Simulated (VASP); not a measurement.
Here is the system:

```yaml
crystal:
  lattice:
    - [3.68061, 0.00000, 0.00000]
    - [0.00000, 3.68061, 0.00000]
    - [0.00000, 0.00000, 25.54164]
  atoms:
    - { symbol: Sr, position: [0.00000, 0.50000, 0.34825] }
    - { symbol: Sr, position: [0.50000, 0.00000, 0.44885] }
    - { symbol: Sr, position: [0.00000, 0.50000, 0.55115] }
    - { symbol: Sr, position: [0.50000, 0.00000, 0.65175] }
    - { symbol: O, position: [0.00000, 0.50000, 0.44754] }
    - { symbol: O, position: [0.50000, 0.00000, 0.35055] }
    - { symbol: O, position: [0.00000, 0.50000, 0.64945] }
    - { symbol: O, position: [0.50000, 0.00000, 0.55246] }
```

These are PBE GGA, VASP's PBE PAW potentials (set 64) (plane waves; VASP) values and carry that method's errors. Settings: PREC = Normal, 450 eV cut-off, 6×6×1 Γ-centred mesh, Gaussian smearing of 0.050 eV, potentials Sr_sv O.

### Question
What does the run give for the energy per atom (σ→0), band gap (on the k-mesh) with the smallest direct gap where there is one?

### Answer

```json
{
 "band gap (on the k-mesh)": "2.40 eV",
 "smallest direct gap (on the k-mesh)": "2.40 eV",
 "energy per atom (σ→0)": "-5.923 eV/atom"
}
```

Only differences to runs with the same potentials and settings are physical.

The cell is a thin slab with vacuum, built from SrO (rock salt): (100) face.
